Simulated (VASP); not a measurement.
Given:

```xyz
3
Lattice="0.0000 2.8831 2.8831 2.8831 0.0000 2.8831 2.8831 2.8831 0.0000" Properties=species:S:1:pos:R:3 pbc="T T T"
Sr     0.0000     0.0000     0.0000
F      1.4415     1.4415     1.4415
F      4.3246     4.3246     4.3246
```

All values below come from PBEsol GGA, VASP's PBE PAW potentials (set 64) (plane waves; VASP). Run with 600 eV cut-off, 6×6×6 Γ-centred mesh, Gaussian smearing of 0.050 eV, potentials Sr_sv F.

Stress in GPa, positive for a compressed cell; the cube axes lie along x, y and z, and the ions stay on their sites.

```csv
strain,σxx,σyy,σzz
none,-0.02,-0.02,-0.02
εxx = +2.0 %,-2.45,-0.90,-0.90
"εyy = +2.0 %, εzz = +2.0 %",-1.68,-3.19,-3.19
"εxx = -0.5 %, εzz = -0.5 %",0.87,0.48,0.87
```

Task: Fit C11 and C12 to these rows, and predict the stress for εxx = -4.0 %, εyy = -4.0 %, εzz = -4.0 %.

Result: Least squares on Δσ_i = −C11 ε_i − C12 (ε_j + ε_k) over all components shown gives C11 = 119 GPa and C12 = 42 GPa, and so σxx, σyy, σzz = 8.11, 8.11, 8.11 GPa. The run gave 12.06, 12.06, 12.06 GPa; the difference holds the non-linear terms and numerical noise.

Left out are shears, moved atoms, failed runs and, from the fit, strains over 2.5 %.

The compound is SrF2 in the fluorite structure.
